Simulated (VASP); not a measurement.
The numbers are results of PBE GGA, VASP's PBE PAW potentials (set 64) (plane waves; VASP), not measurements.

VASP input:

KPOINTS:
```
Automatic mesh
0
Gamma
1 1 1
0 0 0
```

POSCAR:
```
Pb31SeTe32
1.0
 13.1200611128   0.0000000000   0.0000000000
  0.0000000000  13.1200611128   0.0000000000
  0.0000000000   0.0000000000  13.1200611128
Te Pb Se
32 31 1
Cartesian
  9.8825825081   3.4345351737   3.2680748851
  0.1155729206   6.6647192855   3.1856315449
  0.1050483697   3.3509473457   6.4982401316
  3.3888292170   3.4271825944   3.2622882139
  6.5804633420   6.6260514373   2.9629038432
  9.9000567895   9.9560490224   3.2409057339
  0.0930297810   0.1705781589   3.2299968085
  6.7433253214   3.4995445622   6.4182295722
 10.1082049977   6.6310510452   6.5423504554
  0.0838359008  10.0180870450   6.5220955568
  9.8876422596   3.4279892157   9.7447226577
  0.1032765356   6.6903399336   9.8002715690
  0.1019023417   3.4253594740  13.0452261578
  3.3956799684   9.9615838527   3.2601042118
  6.6286327595   0.2644869866   3.2111186596
  3.2624612518   6.7536050270   6.4917296083
  6.6057337933  10.0511031396   6.5215603986
  9.9382161474   0.2335942099   6.5143435778
  3.4194759741   3.4431228782   9.7148244958
  6.6409650725   6.7310229458   9.9408032844
  9.8866611008   9.9566928736   9.7413537790
  0.0952594934   0.1792692258   9.7514089715
  6.6518824013   3.3371303128  13.0517208334
  9.9727474266   6.6581156623  13.0444159336
  0.0943414539   9.9885173740  13.0490676001
  3.4041019573   0.2721217220   6.5008318803
  3.3857192508   9.9748870908   9.7501667129
  6.6409682095   0.2761820162   9.7258606898
  3.3242455311   6.6928083196  13.0525217973
  6.6126710007  10.0272973056  13.0657800061
  9.9184346796   0.1638287101  13.0507943970
  3.3890747287   0.1787632048  13.0500381947
  6.5026324460  12.9043352073   0.1017973930
  9.7394690691   3.2532443682   0.0628851457
  9.7069181528  13.0030862782   3.3940637041
 12.9990317188  12.9078007861   0.0886573514
  3.2315027121   3.2292739391   0.0523524984
  6.5083645154   6.4927055506   0.0017743571
  9.7106583634   9.6402557639   0.0567671824
  3.2827894298  12.9850435873   3.3679064272
  6.4782166997   3.2218612974   3.1423626815
  9.6714333666   6.4467930408   3.3939366494
  6.4648168809  12.9602698615   6.6247329512
  9.9249437296   3.2047610598   6.6223811015
  9.7287887043  12.9925394258   9.8306601286
 12.9838983437   6.4605851049   0.1019194582
  3.2752823500   9.6450936683   0.0578182437
 13.0384586256   3.2638164845   3.3547169807
  3.2295360412   6.4410740901   3.3682484200
  6.4847415475   9.5970062500   3.3014959920
 12.9872953191  12.9031447467   6.6027822440
  2.9556906895   3.1174067010   6.6044078852
  9.7806821002   9.6215540339   6.6194422853
  3.2590162294  12.9909856695   9.8562006039
  6.4941448069   3.1625040089  10.1475746970
  9.6891220114   6.4482612635   9.9061419748
 13.0481205167   9.6352407635   3.3966468723
  0.0232683838   6.4853764981   6.5938787292
  3.1440418276   9.6099732931   6.6153007018
 13.0453920071   3.2420153434   9.8737913376
  3.1937696328   6.4524391699   9.9691594114
  6.4899937809   9.5765720775   9.9742820382
 13.0456816587   9.6396825589   9.8240712484
  6.2189831968   5.7990959691   6.7420763519
```

### INCAR
```
! general
SYSTEM  = Pb31SeTe32
PREC    = Normal
ENCUT   = 400
LREAL   = Auto   ! projection in real space or not
LASPH   = .True.   ! aspherical one-centre terms
ISYM    = 0
NELECT  = 323.0

! electronic loop
EDIFF   = 1E-5   ! SCF stop (eV)
NELM    = 100
NELMIN  = 4
ALGO    = Fast
LMAXMIX = 4   ! l cut-off of mixed one-centre charges

! smearing
ISMEAR  = 0
SIGMA   = 0.05   ! width (eV)

! functional
GGA     = PE   ! PBE

! spin
ISPIN   = 2
MAGMOM  = 64*0.0156
NUPDOWN = 1

! ions
IBRION  = 2
NSW     = 120   ! most ionic steps
ISIF    = 2
EDIFFG  = -0.03   ! ionic stop

! output
LWAVE   = .False.
LCHARG  = .False.
LORBIT  = 10
```

POTCAR, in this order: Te Pb Se (PBE.64 set). Program: vasp_gam.

Output of the run:

**OSZICAR**
```
...
RMM:   6    -0.222276655817E+03   -0.75189E-05   -0.82944E-05   729   0.154E-02
  72 F= -.22227666E+03 E0= -.22227665E+03  d E =-.128093E-01  mag=     1.0000
       N       E                     dE             d eps       ncg     rms          rms(c)
DAV:   1    -0.222272720513E+03    0.39278E-02   -0.20181E+00   784   0.226E+00    0.766E-01
RMM:   2    -0.222283378749E+03   -0.10658E-01   -0.12124E-01   784   0.564E-01    0.207E-01
RMM:   3    -0.222285852239E+03   -0.24735E-02   -0.24179E-02   884   0.232E-01    0.229E-01
RMM:   4    -0.222285969136E+03   -0.11690E-03   -0.28259E-03   849   0.905E-02    0.141E-01
RMM:   5    -0.222285910194E+03    0.58942E-04   -0.71907E-04   806   0.474E-02    0.595E-02
RMM:   6    -0.222285930977E+03   -0.20782E-04   -0.24614E-04   851   0.265E-02    0.306E-02
RMM:   7    -0.222285933617E+03   -0.26404E-05   -0.46928E-05   584   0.117E-02
  73 F= -.22228593E+03 E0= -.22228593E+03  d E =-.927780E-02  mag=     1.0000
       N       E                     dE             d eps       ncg     rms          rms(c)
DAV:   1    -0.222283530711E+03    0.24003E-02   -0.56722E-01   864   0.120E+00    0.409E-01
RMM:   2    -0.222286573127E+03   -0.30424E-02   -0.34348E-02   784   0.300E-01    0.109E-01
RMM:   3    -0.222287272462E+03   -0.69933E-03   -0.68618E-03   884   0.123E-01    0.122E-01
RMM:   4    -0.222287305180E+03   -0.32717E-04   -0.80555E-04   850   0.482E-02    0.757E-02
RMM:   5    -0.222287287049E+03    0.18130E-04   -0.20778E-04   807   0.254E-02    0.320E-02
RMM:   6    -0.222287292773E+03   -0.57231E-05   -0.68570E-05   711   0.143E-02
  74 F= -.22228729E+03 E0= -.22228729E+03  d E =-.106370E-01  mag=     1.0000
       N       E                     dE             d eps       ncg     rms          rms(c)
DAV:   1    -0.222282020644E+03    0.52664E-02   -0.19721E+00   784   0.224E+00    0.772E-01
RMM:   2    -0.222292529858E+03   -0.10509E-01   -0.12031E-01   784   0.562E-01    0.208E-01
RMM:   3    -0.222294926351E+03   -0.23965E-02   -0.23556E-02   886   0.231E-01    0.227E-01
RMM:   4    -0.222295048135E+03   -0.12178E-03   -0.27758E-03   854   0.894E-02    0.137E-01
RMM:   5    -0.222294997466E+03    0.50669E-04   -0.68539E-04   811   0.464E-02    0.581E-02
RMM:   6    -0.222295016938E+03   -0.19472E-04   -0.23153E-04   852   0.259E-02    0.306E-02
RMM:   7    -0.222295019405E+03   -0.24672E-05   -0.44515E-05   573   0.114E-02
  75 F= -.22229502E+03 E0= -.22229502E+03  d E =-.772663E-02  mag=     1.0000
       N       E                     dE             d eps       ncg     rms          rms(c)
DAV:   1    -0.222294391317E+03    0.62562E-03   -0.14731E-01   896   0.612E-01    0.214E-01
RMM:   2    -0.222295202575E+03   -0.81126E-03   -0.91469E-03   784   0.155E-01    0.559E-02
RMM:   3    -0.222295384848E+03   -0.18227E-03   -0.18056E-03   888   0.636E-02    0.635E-02
RMM:   4    -0.222295393748E+03   -0.88999E-05   -0.21520E-04   867   0.247E-02    0.393E-02
RMM:   5    -0.222295388541E+03    0.52073E-05   -0.51935E-05   639   0.127E-02
  76 F= -.22229539E+03 E0= -.22229539E+03  d E =-.809577E-02  mag=     1.0000
       N       E                     dE             d eps       ncg     rms          rms(c)
DAV:   1    -0.222292853343E+03    0.25404E-02   -0.11204E+00   784   0.168E+00    0.638E-01
RMM:   2    -0.222298756963E+03   -0.59036E-02   -0.68759E-02   784   0.422E-01    0.174E-01
RMM:   3    -0.222300163536E+03   -0.14066E-02   -0.14078E-02   887   0.173E-01    0.168E-01
RMM:   4    -0.222300237707E+03   -0.74171E-04   -0.15782E-03   852   0.674E-02    0.101E-01
RMM:   5    -0.222300214755E+03    0.22952E-04   -0.40733E-04   807   0.356E-02    0.405E-02
RMM:   6    -0.222300227224E+03   -0.12469E-04   -0.13399E-04   860   0.192E-02    0.224E-02
RMM:   7    -0.222300228077E+03   -0.85277E-06   -0.22193E-05   486   0.846E-03
  77 F= -.22230023E+03 E0= -.22230023E+03  d E =-.483954E-02  mag=     1.0000
       N       E                     dE             d eps       ncg     rms          rms(c)
DAV:   1    -0.222300052453E+03    0.17477E-03   -0.55443E-02   928   0.374E-01    0.145E-01
RMM:   2    -0.222300355673E+03   -0.30322E-03   -0.34638E-03   784   0.944E-02    0.392E-02
RMM:   3    -0.222300426164E+03   -0.70491E-04   -0.70697E-04   888   0.389E-02    0.382E-02
RMM:   4    -0.222300429687E+03   -0.35230E-05   -0.79018E-05   707   0.152E-02
  78 F= -.22230043E+03 E0= -.22230043E+03  d E =-.504115E-02  mag=     1.0000
       N       E                     dE             d eps       ncg     rms          rms(c)
DAV:   1    -0.222296757906E+03    0.36683E-02   -0.12171E+00   784   0.176E+00    0.620E-01
RMM:   2    -0.222303141924E+03   -0.63840E-02   -0.72771E-02   784   0.438E-01    0.174E-01
RMM:   3    -0.222304602772E+03   -0.14608E-02   -0.14232E-02   878   0.180E-01    0.173E-01
RMM:   4    -0.222304692014E+03   -0.89242E-04   -0.17464E-03   856   0.702E-02    0.103E-01
RMM:   5    -0.222304671737E+03    0.20277E-04   -0.43051E-04   817   0.364E-02    0.401E-02
RMM:   6    -0.222304686253E+03   -0.14515E-04   -0.13499E-04   852   0.195E-02    0.237E-02
RMM:   7    -0.222304687848E+03   -0.15954E-05   -0.22631E-05   489   0.847E-03
  79 F= -.22230469E+03 E0= -.22230469E+03  d E =-.425816E-02  mag=     1.0000
       N       E                     dE             d eps       ncg     rms          rms(c)
DAV:   1    -0.222304400835E+03    0.28542E-03   -0.62230E-02   896   0.397E-01    0.144E-01
RMM:   2    -0.222304739048E+03   -0.33821E-03   -0.37959E-03   784   0.997E-02    0.389E-02
RMM:   3    -0.222304816556E+03   -0.77508E-04   -0.75308E-04   879   0.409E-02    0.396E-02
RMM:   4    -0.222304821449E+03   -0.48930E-05   -0.92351E-05   736   0.161E-02
  80 F= -.22230482E+03 E0= -.22230482E+03  d E =-.439176E-02  mag=     1.0000
       N       E                     dE             d eps       ncg     rms          rms(c)
DAV:   1    -0.222300993633E+03    0.38229E-02   -0.12134E+00   784   0.175E+00    0.588E-01
RMM:   2    -0.222307131807E+03   -0.61382E-02   -0.70543E-02   784   0.433E-01    0.163E-01
RMM:   3    -0.222308575488E+03   -0.14437E-02   -0.14172E-02   883   0.178E-01    0.178E-01
RMM:   4    -0.222308668985E+03   -0.93497E-04   -0.17119E-03   861   0.696E-02    0.111E-01
RMM:   5    -0.222308639484E+03    0.29501E-04   -0.41471E-04   804   0.363E-02    0.475E-02
RMM:   6    -0.222308652836E+03   -0.13352E-04   -0.14951E-04   833   0.207E-02    0.235E-02
RMM:   7    -0.222308654577E+03   -0.17406E-05   -0.27111E-05   508   0.920E-03
  81 F= -.22230865E+03 E0= -.22230865E+03  d E =-.383313E-02  mag=     1.0000
       N       E                     dE             d eps       ncg     rms          rms(c)
DAV:   1    -0.222308385435E+03    0.26740E-03   -0.70552E-02   904   0.423E-01    0.146E-01
RMM:   2    -0.222308757405E+03   -0.37197E-03   -0.42117E-03   785   0.105E-01    0.385E-02
RMM:   3    -0.222308843749E+03   -0.86344E-04   -0.85032E-04   885   0.433E-02    0.435E-02
RMM:   4    -0.222308849254E+03   -0.55041E-05   -0.10238E-04   759   0.170E-02    0.282E-02
RMM:   5    -0.222308847118E+03    0.21356E-05   -0.24675E-05   499   0.883E-03
  82 F= -.22230885E+03 E0= -.22230885E+03  d E =-.402567E-02  mag=     1.0000
       N       E                     dE             d eps       ncg     rms          rms(c)
DAV:   1    -0.222304264717E+03    0.45845E-02   -0.12882E+00   784   0.180E+00    0.594E-01
RMM:   2    -0.222310665231E+03   -0.64005E-02   -0.73126E-02   784   0.439E-01    0.161E-01
RMM:   3    -0.222312194798E+03   -0.15296E-02   -0.14974E-02   885   0.181E-01    0.179E-01
RMM:   4    -0.222312292674E+03   -0.97876E-04   -0.17579E-03   860   0.709E-02    0.112E-01
RMM:   5    -0.222312262234E+03    0.30439E-04   -0.43284E-04   809   0.369E-02    0.516E-02
RMM:   6    -0.222312274112E+03   -0.11878E-04   -0.15321E-04   816   0.215E-02    0.228E-02
RMM:   7    -0.222312276406E+03   -0.22937E-05   -0.31809E-05   523   0.990E-03
  83 F= -.22231228E+03 E0= -.22231227E+03  d E =-.342929E-02  mag=     1.0000
```

OUTCAR:
```
------------------------ aborting loop because EDIFF is reached ----------------------------------------
  FORCE on cell =-STRESS in cart. coord.  units (eV):
  Direction    XX          YY          ZZ          XY          YZ          ZX
  --------------------------------------------------------------------------------------
  Total       52.2375125     46.3033055     48.7482589      3.6541714     -4.0245474     -2.0411383
  in kB       37.0583004     32.8484593     34.5829564      2.5923397     -2.8550916     -1.4480229
  external PRESSURE =      34.8299054 kB  Pullay stress =       0.0000000 kB
  volume of cell :     2258.43
      direct lattice vectors                 reciprocal lattice vectors
    13.120061113  0.000000000  0.000000000     0.076219157  0.000000000  0.000000000
     0.000000000 13.120061113  0.000000000     0.000000000  0.076219157  0.000000000
     0.000000000  0.000000000 13.120061113     0.000000000  0.000000000  0.076219157
  FREE ENERGIE OF THE ION-ELECTRON SYSTEM (eV)
  ---------------------------------------------------
  free  energy   TOTEN  =      -222.3122764062 eV

  energy  without entropy=     -222.3122720105  energy(sigma->0) =     -222.31227421

 total charge

# of ion       s       p       d       tot
------------------------------------------
    1        1.369   2.022   0.016   3.408
    2        1.373   2.016   0.017   3.406
    3        1.374   2.027   0.022   3.424
    4        1.371   2.015   0.017   3.402
    5        1.378   2.001   0.019   3.399
    6        1.369   2.010   0.015   3.394
    7        1.372   2.026   0.016   3.414
    8        1.413   1.895   0.037   3.344
    9        1.381   2.001   0.020   3.402
   10        1.387   1.998   0.023   3.409
   11        1.368   2.033   0.017   3.418
   12        1.376   2.006   0.018   3.400
   13        1.374   2.032   0.020   3.426
   14        1.370   2.015   0.016   3.401
   15        1.374   2.014   0.017   3.406
   16        1.399   1.923   0.023   3.345
   17        1.414   1.917   0.023   3.354
   18        1.379   1.997   0.018   3.394
   19        1.368   2.023   0.017   3.409
   20        1.390   1.973   0.019   3.382
   21        1.371   2.005   0.016   3.392
   22        1.373   2.015   0.018   3.406
   23        1.374   2.027   0.018   3.419
   24        1.378   1.995   0.019   3.391
   25        1.376   2.026   0.021   3.423
   26        1.382   1.995   0.019   3.395
   27        1.372   2.010   0.017   3.399
   28        1.382   1.996   0.019   3.397
   29        1.375   2.012   0.018   3.406
   30        1.378   2.017   0.020   3.416
   31        1.370   2.022   0.018   3.410
   32        1.372   2.025   0.020   3.417
   33        1.797   1.090   0.115   3.003
   34        1.797   1.091   0.109   2.998
   35        1.793   1.069   0.103   2.965
   36        1.798   1.117   0.122   3.037
   37        1.793   1.102   0.109   3.004
   38        1.798   1.099   0.110   3.007
   39        1.790   1.093   0.108   2.991
   40        1.792   1.092   0.111   2.995
   41        1.796   1.047   0.108   2.951
   42        1.789   1.093   0.099   2.981
   43        1.776   1.097   0.089   2.963
   44        1.795   1.133   0.117   3.045
   45        1.792   1.083   0.101   2.975
   46        1.800   1.087   0.109   2.996
   47        1.794   1.111   0.106   3.011
   48        1.795   1.076   0.109   2.980
   49        1.794   1.064   0.100   2.958
   50        1.789   1.096   0.098   2.983
   51        1.787   1.140   0.108   3.035
   52        1.794   1.115   0.106   3.015
   53        1.763   1.188   0.112   3.062
   54        1.793   1.106   0.103   3.002
   55        1.798   1.064   0.110   2.972
   56        1.792   1.093   0.102   2.987
   57        1.795   1.077   0.104   2.976
   58        1.785   1.096   0.107   2.988
   59        1.785   1.108   0.097   2.991
   60        1.798   1.100   0.113   3.010
   61        1.795   1.088   0.103   2.987
   62        1.796   1.092   0.100   2.987
   63        1.796   1.092   0.105   2.993
   64        1.499   2.245   0.029   3.772
--------------------------------------------------
tot        101.157 100.335   3.933 205.425

 magnetization (x)

# of ion       s       p       d       tot
------------------------------------------
    1        0.000   0.001   0.000   0.001
    2       -0.000   0.000   0.000   0.000
    3       -0.000   0.000  -0.000   0.000
    4        0.000   0.006   0.000   0.006
    5       -0.000   0.000   0.000   0.000
    6        0.000   0.010   0.000   0.010
    7        0.000   0.005   0.000   0.006
    8        0.000   0.021   0.000   0.021
    9        0.001   0.035   0.000   0.037
   10        0.002   0.016   0.001   0.019
   11        0.000   0.003  -0.000   0.003
   12        0.000   0.003   0.000   0.003
   13        0.000   0.001   0.000   0.002
   14        0.000   0.009   0.000   0.010
   15        0.000   0.006   0.000   0.006
   16        0.005   0.064   0.001   0.070
   17        0.007   0.090   0.001   0.098
...
```
(Selected blocks of OUTCAR.)

**CONTCAR**
```
Pb31SeTe32
   1.00000000000000
    13.1200611128000002    0.0000000000000000    0.0000000000000000
     0.0000000000000000   13.1200611128000002    0.0000000000000000
     0.0000000000000000    0.0000000000000000   13.1200611128000002
  Te              Pb              Se
    32    31     1
Direct
     0.7662011827938729    0.2574411558688480    0.2302006965137205
     0.0192961637487124    0.5030041162081046    0.2268643845042028
     0.0068846251774878    0.2667084716632050    0.5034703269599593
     0.2614779443124121    0.2624969702672733    0.2281103921601748
     0.4942154685720582    0.5032392573949501    0.2048927662677952
     0.7453062015547548    0.7757311447459251    0.2441122236664214
     0.0224838272198890    0.0227684259811940    0.2447695392108734
     0.5502924897203029    0.1782607358045288    0.5067849589066559
     0.8012311834524807    0.5060066866152566    0.4837263368561460
     0.9585921729403514    0.7588838750128971    0.4918889573823221
     0.7735628693901315    0.2720926388397077    0.7590786254498774
     0.9920802422650755    0.5291724032229146    0.7299782317895156
     0.0177575035538480    0.2518749916730710    0.9933990606004579
     0.2534585123969611    0.7711549952870569    0.2478558411484487
     0.4905159852159796    0.0357157166210869    0.2171222647202888
     0.2836316259040640    0.5514621283328828    0.4991549043141893
     0.4955817251856069    0.6700285700930164    0.4983610765957949
     0.7617155149995067    0.0293826297175020    0.4955921678077034
     0.2497131397400662    0.2794368121452526    0.7348128133822803
     0.5239414830273960    0.5232902303282242    0.7262786715052720
     0.7653379113540526    0.7622978981079600    0.7396666352402392
     0.0006641082712278    0.0032385016658807    0.7247238499170455
     0.4916462722888460    0.2563403095756813    0.9600560871229975
     0.7775004396206113    0.5101951979607344    0.0244866641125966
     0.9804119164092334    0.7761668235022778    0.0154843968226458
     0.3020655749162268    0.9980410498785948    0.5060738068184284
     0.2581432160274254    0.7637543074584143    0.7258753745405797
     0.5159508431977086    0.9940552359605305    0.7353402981750051
     0.2594042228227671    0.5267268990647042    0.9900701478796023
     0.4979428923250137    0.7523142572147785    0.0170969901979255
     0.7621497784979999    0.0210521743692787    0.0101868179236231
     0.2630785963091678    0.9918216285834924    0.9879439362897844
     0.4992957385495579    0.9834255436017776    0.9893851872588537
     0.7191957431085122    0.2529257138493135    0.9983780543900409
     0.7152419073148707    0.0149160715096677    0.2624184044059758
     0.9949033669224751    0.0094364747523090    0.0187305744260927
     0.2502201689503535    0.2222990182307343    0.9952812561704193
     0.4915217639224065    0.4896175513563387    0.9626074465720601
     0.7305917399872723    0.7397288647139934    0.0112696224860499
     0.2584173211465211    0.0060923362248176    0.2741573629653373
     0.4916057593903538    0.2668707136135643    0.2888850702517712
     0.7221216554766038    0.4844571194568721    0.2596124141208790
     0.5227762817184420    0.9181045542832071    0.5183651937046867
     0.7679314452520881    0.2698569123019747    0.5268907057683911
     0.7462493913973794    0.9915111368936410    0.7782050212882943
     0.0214368868377168    0.4786431870026569    0.9917858106836642
     0.2121472354612988    0.7561150373300296    0.0192571532816758
     0.9994664865854979    0.2556838716553644    0.2700533817966027
     0.2535778807081577    0.4935593420025983    0.2682979843644651
     0.4916890341862362    0.7257919759596771    0.2685661252922715
     0.9851904223234970    0.9887197054739266    0.4855773169380078
     0.2419166969555252    0.2280585373579612    0.5036884698146309
     0.7255101511451094    0.7170951756581752    0.5039055894156927
     0.2311485378085862    0.9921400771720948    0.7566723791032717
     0.4811480998484464    0.2892243075054302    0.7263961469387016
     0.7502852383829471    0.5048076801670185    0.7900561936940894
     0.9768177621473583    0.7296333480480747    0.2577616919581719
     0.0370957215803244    0.4987744547004215    0.4970651185046223
     0.1961918380179351    0.7712845154561825    0.4920590239809809
     0.0046876025754117    0.2350154703912262    0.7615816800691239
     0.2225632671302334    0.5153964520793377    0.7589442002352547
     0.4876541757354644    0.7588371418504942    0.7844934740926920
     0.9979541842144107    0.7597535071559822    0.7832073373195969
     0.4293688619077483    0.3448979627799246    0.4943313637250469
```

The cell is charged, with a uniform compensating background. The supercell is sampled at Γ alone, which is coarse: total energies, pressure, levels and relaxed positions can be off, energies of defects by several tenths of an eV. Here atoms throughout the cell, not only those near the defect, leave their rock-salt sites, which may come from this sampling.

The cell is a supercell with a defect, built from PbTe (rock salt): Se_Pb, charge -1.
